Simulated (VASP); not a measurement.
Level of theory: LDA (Ceperley-Alder, Perdew-Zunger), VASP's LDA PAW potentials (set 64) (plane waves; VASP).

VASP input:

**KPOINTS**
```
kpoints
0
G
  4 5 5
0 0 0
```

### POSCAR
```
Sn
13.13820
  0.5000000057   0.0000000000   0.0000000000
  0.0000000000   0.3618126915   0.0000000000
  0.0000000000   0.0000000000   0.3431382668
Sn
4
Cartesian
  0.4974523682   0.0000000000   0.0000000000
  0.1275476390   0.0000000000   0.1715691334
  0.2474523653   0.1809063458   0.1715691334
  0.3775476418   0.1809063458   0.0000000000
```

**INCAR**
```
ALGO=Normal
EDIFF=1E-6
ENCUT=400
ISIF=2
ISMEAR=0
LASPH=T
LCHARG=F
LMAXMIX=4
LORBIT=11
LREAL=F
LWAVE=T
NELM=100
PREC=Accurate
SIGMA=0.05
SYSTEM=Sn
```

**KPOINTS_OPT**
```
k-points along high-symmetry lines
15
Line-mode
Reciprocal
  0.000000   0.000000   0.000000 ! GAMMA
  0.500000   0.500000   0.000000 ! S

  0.000000   0.000000   0.000000 ! GAMMA
  0.000000   0.000000   0.500000 ! Z

  0.000000   0.000000   0.000000 ! GAMMA
  0.500000   0.000000   0.000000 ! X

  0.000000   0.000000   0.000000 ! GAMMA
  0.000000   0.500000   0.000000 ! Y

  0.000000   0.000000   0.000000 ! GAMMA
  0.500000   0.000000   0.500000 ! U

  0.000000   0.000000   0.000000 ! GAMMA
  0.000000   0.500000   0.500000 ! T

  0.500000   0.500000   0.000000 ! S
  0.500000   0.500000   0.500000 ! R

  0.000000   0.000000   0.500000 ! Z
  0.500000   0.500000   0.500000 ! R
```

POTCAR, in this order: Sn_d (LDA.64 set). Program: vasp_std.

Output

OSZICAR:
```
       N       E                     dE             d eps       ncg     rms          rms(c)
DAV:   1     0.505686935621E+03    0.50569E+03   -0.25442E+04  1822   0.211E+03
DAV:   2     0.482538085461E+02   -0.45743E+03   -0.45224E+03  1790   0.533E+02
DAV:   3    -0.154278206637E+02   -0.63682E+02   -0.63100E+02  2122   0.194E+02
DAV:   4    -0.179279180957E+02   -0.25001E+01   -0.24959E+01  1949   0.451E+01
DAV:   5    -0.180133713230E+02   -0.85453E-01   -0.85435E-01  2739   0.786E+00    0.443E+00
DAV:   6    -0.178545489861E+02    0.15882E+00   -0.87492E-02  2137   0.274E+00    0.254E+00
DAV:   7    -0.177756557776E+02    0.78893E-01   -0.14834E-01  1960   0.268E+00    0.209E-01
DAV:   8    -0.177767765333E+02   -0.11208E-02   -0.12351E-02  2152   0.108E+00    0.834E-02
DAV:   9    -0.177769480402E+02   -0.17151E-03   -0.60343E-04  2581   0.150E-01    0.343E-02
DAV:  10    -0.177769459166E+02    0.21236E-05   -0.45806E-05  2502   0.468E-02    0.769E-03
DAV:  11    -0.177769467645E+02   -0.84790E-06   -0.52576E-06  1612   0.126E-02
   1 F= -.17776947E+02 E0= -.17776284E+02  d E =-.132508E-02
       N       E                     dE             ncg
       N       E                     dE             ncg
       N       E                     dE             ncg
       N       E                     dE             ncg
       N       E                     dE             ncg
```

### OUTCAR
```
------------------------ aborting loop because EDIFF is reached ----------------------------------------
  FORCE on cell =-STRESS in cart. coord.  units (eV):
  Direction    XX          YY          ZZ          XY          YZ          ZX
  --------------------------------------------------------------------------------------
  Total       -1.6267409     -2.1751260     -0.0277403      0.0000000      0.0000000      0.0000000
  in kB      -18.5139203    -24.7550861     -0.3157120      0.0000000      0.0000000      0.0000000
  external PRESSURE =     -14.5282395 kB  Pullay stress =       0.0000000 kB
  volume of cell :      140.78
      direct lattice vectors                 reciprocal lattice vectors
     6.569100075  0.000000000  0.000000000     0.152227853  0.000000000  0.000000000
     0.000000000  4.753567504  0.000000000     0.000000000  0.210368318  0.000000000
     0.000000000  0.000000000  4.508219177     0.000000000  0.000000000  0.221817077
 POSITION                                       TOTAL-FORCE (eV/Angst)
 -----------------------------------------------------------------------------------
      6.53563      0.00000      0.00000        -0.003963      0.000000      0.000000
      1.67575      0.00000      2.25411         0.003963      0.000000      0.000000
      3.25108      2.37678      2.25411        -0.003963     -0.000000      0.000000
      4.96030      2.37678      0.00000         0.003963     -0.000000      0.000000
 -----------------------------------------------------------------------------------
    total drift:                                0.000000      0.000000      0.000000
  FREE ENERGIE OF THE ION-ELECTRON SYSTEM (eV)
  ---------------------------------------------------
  free  energy   TOTEN  =       -17.7769467645 eV

  energy  without entropy=      -17.7756216809  energy(sigma->0) =      -17.77628422

 total charge

# of ion       s       p       d       tot
------------------------------------------
    1        1.184   1.184   9.963  12.331
    2        1.184   1.184   9.963  12.331
    3        1.184   1.184   9.963  12.331
    4        1.184   1.184   9.963  12.331
--------------------------------------------------
tot          4.735   4.737  39.853  49.325
```
(Selected blocks of OUTCAR.)

**OUTCAR**
```
 val. band max:        5.0768462443   @ k =   0.5000   0.0000   0.4000

 cond. band min:       5.1097809804   @ k =   0.0000   0.0000   0.0000


 Fermi energy:         5.0920533646

 k-point     1 :       0.0000    0.0000    0.0000
  band No.  band energies     occupation
      1     -16.5597      2.00000
      2     -16.5280      2.00000
      3     -16.5202      2.00000
      4     -16.4927      2.00000
      5     -16.4702      2.00000
      6     -16.4406      2.00000
      7     -16.4333      2.00000
      8     -16.4258      2.00000
      9     -16.4053      2.00000
     10     -16.2882      2.00000
     11     -16.2832      2.00000
     12     -16.2300      2.00000
     13     -16.1942      2.00000
     14     -16.1778      2.00000
     15     -16.1477      2.00000
     16     -16.1461      2.00000
     17     -16.1415      2.00000
     18     -16.1260      2.00000
     19     -16.0961      2.00000
     20     -16.0656      2.00000
     21      -5.3898      2.00000
     22      -2.4769      2.00000
     23      -2.3438      2.00000
     24       2.4623      2.00000
     25       2.9753      2.00000
     26       4.0035      2.00000
     27       4.9322      1.99999
     28       5.1098      0.61608
     29       5.3955      0.00000
     30       5.5023      0.00000
     31       6.2352      0.00000
     32       7.0700      0.00000
     33       7.2674      0.00000

 k-point     2 :       0.2500    0.0000    0.0000
  band No.  band energies     occupation
      1     -16.5545      2.00000
      2     -16.5266      2.00000
      3     -16.5209      2.00000
      4     -16.5003      2.00000
      5     -16.4804      2.00000
      6     -16.4681      2.00000
      7     -16.4219      2.00000
      8     -16.4113      2.00000
      9     -16.3473      2.00000
     10     -16.3418      2.00000
     11     -16.2809      2.00000
     12     -16.2301      2.00000
     13     -16.1994      2.00000
     14     -16.1641      2.00000
     15     -16.1549      2.00000
...
```

Unless said otherwise, spin-orbit coupling is left out, though it shifts the bands of the heavy elements here.

The compound is Sn in the diamond structure, grey tin, stable below 13 °C. This cell is a periodic crystal without vacuum, strained like a (110) film: a and b are held stretched, by unequal fractions of cubic grey tin's lengths, and c is relaxed. It is a metal at this level, so the band edges printed above don't mark a true gap.
